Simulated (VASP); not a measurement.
A 79-atom supercell of Al₂O₃ (corundum) holds Al vacancy in charge state +1. It is relaxed twice: without spin polarisation (so no local moments can form), and with spin polarisation and the total moment held at 2 μB. The defect has four holes, so a 4 μB state is possible too, but wasn't run. Computed with PBE GGA, VASP's PBE PAW potentials (set 64) (plane waves; VASP). Settings: PREC = Normal, LREAL = Auto, ISYM = 0, NELECT = 380.0, EDIFF = 1E-5, 400 eV cut-off, 1×1×1 Γ-centred mesh, Gaussian smearing of 0.050 eV, potentials Al O.

The cell is charged, with a uniform compensating background. The supercell is sampled at Γ alone, which is coarse: total energies, pressure and levels can be off, energies of defects by several tenths of an eV.

Question: Which of the two runs ends lower in energy, and by how much?

Answer: The spin-polarised run with 2 μB ends lower, by 0.49 eV. This doesn't show that 2 μB is the ground state, since open-shell states with a total moment of 0 and the 4 μB state weren't tried.

The cell is a supercell with a defect, built from Al2O3 (corundum).
